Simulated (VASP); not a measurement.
# IrO$_{3}$ (space group Amm2): computed properties

All values below come from PBEsol GGA, VASP's PBE PAW potentials (set 64) (plane waves; VASP).

| Quantity | Value |
|---|---|
| space group | Amm2 (38) |
| cell | a = 3.720 Å, b = 7.250 Å, c = 7.287 Å, α = 90.00°, β = 90.00°, γ = 90.00° |
| volume per atom | 12.28 Å^3/atom |
| band gap (over mesh and band path) | none (metal, semimetal or under 0.01 eV) |
| density | 8.12 g/cm³ |

```xyz
8
Lattice="3.7197 0.0000 0.0000 0.0000 3.6252 3.6434 0.0000 -3.6252 3.6434" Properties=species:S:1:pos:R:3 pbc="T T T"
Ir     1.8598    -1.7919     5.4248
Ir     1.8598     1.7919     5.4248
O      1.8598     0.0000     1.2666
O      1.8598     1.1895     3.6350
O      1.8598    -1.1895     3.6350
O      1.8598     0.0000     6.1505
O      0.0000    -1.7860     5.4448
O      0.0000     1.7860     5.4448
```

Unless said otherwise, spin-orbit coupling is left out, though it shifts the bands of the heavy elements here.

The structure comes from a computed database's IrO3 entry (Amm2); how it stands against other phases isn't given here. It was relaxed first. Symmetry was kept, so distortions that lower it aren't found.
